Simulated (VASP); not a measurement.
Here is the system:

```
ZrC
1.0
    3.33109     0.00000     0.00000
    0.00000     3.33109     0.00000
    0.00000     0.00000    29.16730
Zr C
6 6
Direct
  0.00000   0.50000   0.29811
  0.50000   0.00000   0.37887
  0.00000   0.50000   0.45962
  0.50000   0.00000   0.54038
  0.00000   0.50000   0.62113
  0.50000   0.00000   0.70189
  0.00000   0.50000   0.37887
  0.50000   0.00000   0.29811
  0.00000   0.50000   0.54038
  0.50000   0.00000   0.45962
  0.00000   0.50000   0.70189
  0.50000   0.00000   0.62113
```

All values below come from PBE GGA, VASP's PBE PAW potentials (set 64) (plane waves; VASP 6.6.1). Run with PREC = Normal, EDIFF = 1E-5, 450 eV cut-off, 8×8×1 Γ-centred mesh, first-order Methfessel-Paxton smearing of 0.10 eV, potentials Zr_sv C.

At this cut-off the stress carries a Pulay error, which pulls relaxed volumes low.

Problem. The ions are relaxed. What does this cell relax into?

Solution. 
```
ZrC
1.0
    3.33109     0.00000     0.00000
    0.00000     3.33109     0.00000
    0.00000     0.00000    29.16730
Zr C
6 6
Direct
  0.00000   0.50000   0.30133
  0.50000   0.00000   0.37965
  0.00000   0.50000   0.45976
  0.50000   0.00000   0.54024
  0.00000   0.50000   0.62035
  0.50000   0.00000   0.69867
  0.00000   0.50000   0.37827
  0.50000   0.00000   0.29866
  0.00000   0.50000   0.54074
  0.50000   0.00000   0.45926
  0.00000   0.50000   0.70134
  0.50000   0.00000   0.62173
```

Problem. How much energy does the relaxation gain?

Solution. The energy (σ→0) changes by -10.4 meV/atom, in 10 ionic steps.

```csv
step,E(σ→0) (eV),max force (eV/Å),pressure (GPa),volume (Å³)
1,-114.4653,1.198,-2.32,323.64
2,-114.5805,0.173,-1.83,323.64
3,-114.5817,0.129,-1.76,323.64
4,-114.5842,0.095,-1.70,323.64
5,-114.5854,0.060,-1.62,323.64
6,-114.5868,0.047,-1.55,323.64
7,-114.5876,0.090,-1.46,323.64
8,-114.5886,0.062,-1.39,323.64
9,-114.5894,0.031,-1.26,323.64
10,-114.5896,0.013,-1.24,323.64
```

The cell is a thin slab with vacuum, built from ZrC (rock salt): (100) face.
